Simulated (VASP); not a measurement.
Given:

```
CELL_PARAMETERS angstrom
     10.93707     0.00000     0.00000
      0.00000    10.93707     0.00000
      0.00000     0.00000    10.93707
ATOMIC_POSITIONS crystal
  Si 0.50000 0.00000 0.00000
  Si 0.62500 0.12500 0.12500
  Si 0.75000 0.25000 0.00000
  Si 0.87500 0.37500 0.12500
  Si 0.75000 0.00000 0.25000
  Si 0.87500 0.12500 0.37500
  Si 0.00000 0.00000 0.00000
  Si 0.12500 0.12500 0.12500
  Si 0.25000 0.25000 0.00000
  Si 0.37500 0.37500 0.12500
  Si 0.50000 0.50000 0.00000
  Si 0.62500 0.62500 0.12500
  Si 0.75000 0.75000 0.00000
  Si 0.87500 0.87500 0.12500
  Si 0.25000 0.00000 0.25000
  Si 0.37500 0.12500 0.37500
  Si 0.50000 0.25000 0.25000
  Si 0.62543 0.37930 0.37866
  Si 0.75000 0.50000 0.25000
  Si 0.87500 0.62500 0.37500
  Si 0.50000 0.00000 0.50000
  Si 0.62500 0.12500 0.62500
  Si 0.75000 0.25000 0.50000
  Si 0.87500 0.37500 0.62500
  Si 0.75000 0.00000 0.75000
  Si 0.87500 0.12500 0.87500
  Si 0.00000 0.50000 0.00000
  Si 0.12500 0.62500 0.12500
  Si 0.25000 0.75000 0.00000
  Si 0.37500 0.87500 0.12500
  Si 0.00000 0.25000 0.25000
  Si 0.12500 0.37500 0.37500
  Si 0.25000 0.50000 0.25000
  Si 0.37597 0.62676 0.37537
  Si 0.50000 0.75000 0.25000
  Si 0.62500 0.87500 0.37500
  Si 0.00000 0.00000 0.50000
  Si 0.12500 0.12500 0.62500
  Si 0.25000 0.25000 0.50000
  Si 0.37612 0.37931 0.62652
  Si 0.62281 0.62123 0.62660
  Si 0.75000 0.75000 0.50000
  Si 0.87500 0.87500 0.62500
  Si 0.25000 0.00000 0.75000
  Si 0.37500 0.12500 0.87500
  Si 0.50000 0.25000 0.75000
  Si 0.62500 0.37500 0.87500
  Si 0.75000 0.50000 0.75000
  Si 0.87500 0.62500 0.87500
  Si 0.00000 0.75000 0.25000
  Si 0.12500 0.87500 0.37500
  Si 0.00000 0.50000 0.50000
  Si 0.12500 0.62500 0.62500
  Si 0.25000 0.75000 0.50000
  Si 0.37500 0.87500 0.62500
  Si 0.00000 0.25000 0.75000
  Si 0.12500 0.37500 0.87500
  Si 0.25000 0.50000 0.75000
  Si 0.37500 0.62500 0.87500
  Si 0.50000 0.75000 0.75000
  Si 0.62500 0.87500 0.87500
  Si 0.00000 0.75000 0.75000
  Si 0.12500 0.87500 0.87500
  Ga 0.49951 0.49746 0.50355
```
Cell charge +1.

Level of theory: PBE GGA, VASP's PBE PAW potentials (set 64) (plane waves; VASP). Run with PREC = Normal, LREAL = Auto, ISYM = 0, NELECT = 254.0, EDIFF = 1E-5, 400 eV cut-off, 1×1×1 Γ-centred mesh, Gaussian smearing of 0.050 eV, potentials Si Ga.

The cell is charged, with a uniform compensating background. The supercell is sampled at Γ alone, which is coarse: total energies, pressure and levels can be off, energies of defects by several tenths of an eV.

Question: The ions are relaxed. What does this cell relax into?

Answer: 
```
CELL_PARAMETERS angstrom
     10.93707     0.00000     0.00000
      0.00000    10.93707     0.00000
      0.00000     0.00000    10.93707
ATOMIC_POSITIONS crystal
  Si 0.49903 0.99946 0.99964
  Si 0.62593 0.12517 0.12531
  Si 0.74966 0.24970 0.99949
  Si 0.87630 0.37564 0.12518
  Si 0.74972 0.99945 0.24979
  Si 0.87646 0.12497 0.37564
  Si 0.99954 0.99947 0.99956
  Si 0.12569 0.12573 0.12570
  Si 0.24973 0.24978 0.00003
  Si 0.37600 0.37578 0.12630
  Si 0.49974 0.49958 0.99954
  Si 0.62511 0.62513 0.12601
  Si 0.74920 0.74926 0.99986
  Si 0.87551 0.87546 0.12565
  Si 0.24975 0.00016 0.24986
  Si 0.37595 0.12630 0.37603
  Si 0.50053 0.24902 0.24915
  Si 0.62904 0.37397 0.37403
  Si 0.75032 0.49833 0.24856
  Si 0.87522 0.62502 0.37538
  Si 0.49968 0.99947 0.49974
  Si 0.62500 0.12616 0.62505
  Si 0.75040 0.24841 0.49812
  Si 0.87509 0.37520 0.62503
  Si 0.74907 0.00005 0.74922
  Si 0.87551 0.12555 0.87557
  Si 0.99927 0.49922 0.99971
  Si 0.12532 0.62583 0.12552
  Si 0.24971 0.74969 0.99967
  Si 0.37558 0.87649 0.12526
  Si 0.99998 0.24973 0.24977
  Si 0.12621 0.37575 0.37601
  Si 0.24930 0.50032 0.24934
  Si 0.37401 0.62921 0.37423
  Si 0.49833 0.75041 0.24853
  Si 0.62511 0.87523 0.37530
  Si 0.99926 0.99937 0.49916
  Si 0.12499 0.12508 0.62599
  Si 0.24893 0.24892 0.50057
  Si 0.37342 0.37378 0.62958
  Si 0.62882 0.62929 0.62917
  Si 0.74978 0.74981 0.49970
  Si 0.87605 0.87628 0.62614
  Si 0.24964 0.99951 0.74976
  Si 0.37554 0.12492 0.87661
  Si 0.49802 0.24835 0.75051
  Si 0.62498 0.37513 0.87517
  Si 0.74960 0.49968 0.74969
  Si 0.87611 0.62595 0.87620
  Si 0.99945 0.74968 0.24987
  Si 0.12494 0.87660 0.37568
  Si 0.99950 0.49959 0.49975
  Si 0.12593 0.62515 0.62516
  Si 0.24835 0.75056 0.49833
  Si 0.37515 0.87532 0.62516
  Si 0.99937 0.24976 0.74972
  Si 0.12469 0.37563 0.87673
  Si 0.24809 0.49831 0.75076
  Si 0.37517 0.62505 0.87548
  Si 0.49950 0.74995 0.75003
  Si 0.62599 0.87643 0.87639
  Si 0.99978 0.74922 0.74922
  Si 0.12556 0.87542 0.87557
  Ga 0.49720 0.49724 0.49781
```
Cell charge +1.

Question: How much energy does the relaxation gain?

Answer: The energy (σ→0) changes by -3.7 meV/atom, in 14 ionic steps.

```json
[
 {"step": "1", "E(σ→0) (eV)": "-342.8017", "max force (eV/Å)": "1.253", "pressure (GPa)": "-0.10", "volume (Å³)": "1308.29"},
 {"step": "2", "E(σ→0) (eV)": "-342.9582", "max force (eV/Å)": "0.342", "pressure (GPa)": "-0.13", "volume (Å³)": "1308.29"},
 {"step": "3", "E(σ→0) (eV)": "-342.9649", "max force (eV/Å)": "0.268", "pressure (GPa)": "-0.14", "volume (Å³)": "1308.29"},
 {"step": "4", "E(σ→0) (eV)": "-342.9823", "max force (eV/Å)": "0.109", "pressure (GPa)": "-0.14", "volume (Å³)": "1308.29"},
 {"step": "5", "E(σ→0) (eV)": "-342.9881", "max force (eV/Å)": "0.108", "pressure (GPa)": "-0.14", "volume (Å³)": "1308.29"},
 {"step": "6", "E(σ→0) (eV)": "-343.0011", "max force (eV/Å)": "0.111", "pressure (GPa)": "-0.14", "volume (Å³)": "1308.29"},
 {"step": "7", "E(σ→0) (eV)": "-343.0097", "max force (eV/Å)": "0.138", "pressure (GPa)": "-0.13", "volume (Å³)": "1308.29"},
 {"step": "8", "E(σ→0) (eV)": "-343.0242", "max force (eV/Å)": "0.133", "pressure (GPa)": "-0.13", "volume (Å³)": "1308.29"},
 {"step": "9", "E(σ→0) (eV)": "-343.0293", "max force (eV/Å)": "0.107", "pressure (GPa)": "-0.13", "volume (Å³)": "1308.29"},
 {"step": "10", "E(σ→0) (eV)": "-343.0374", "max force (eV/Å)": "0.083", "pressure (GPa)": "-0.12", "volume (Å³)": "1308.29"},
 {"step": "11", "E(σ→0) (eV)": "-343.0371", "max force (eV/Å)": "0.080", "pressure (GPa)": "-0.13", "volume (Å³)": "1308.29"},
 {"step": "12", "E(σ→0) (eV)": "-343.0376", "max force (eV/Å)": "0.043", "pressure (GPa)": "-0.13", "volume (Å³)": "1308.29"},
 {"step": "13", "E(σ→0) (eV)": "-343.0373", "max force (eV/Å)": "0.037", "pressure (GPa)": "-0.13", "volume (Å³)": "1308.29"},
 {"step": "14", "E(σ→0) (eV)": "-343.0383", "max force (eV/Å)": "0.021", "pressure (GPa)": "-0.13", "volume (Å³)": "1308.29"}
]
```

The cell is a supercell with a defect, built from Si (diamond): Ga_Si, charge +1. Ga is a shallow acceptor in Si, so this charge leaves two holes in states at the valence band edge. It isn't a charge state that the isolated defect is known to bind, and the distortion found here depends on how those holes fill the levels at Γ in this small cell. The run is not spin-polarised, so no state with unpaired spins was tried.
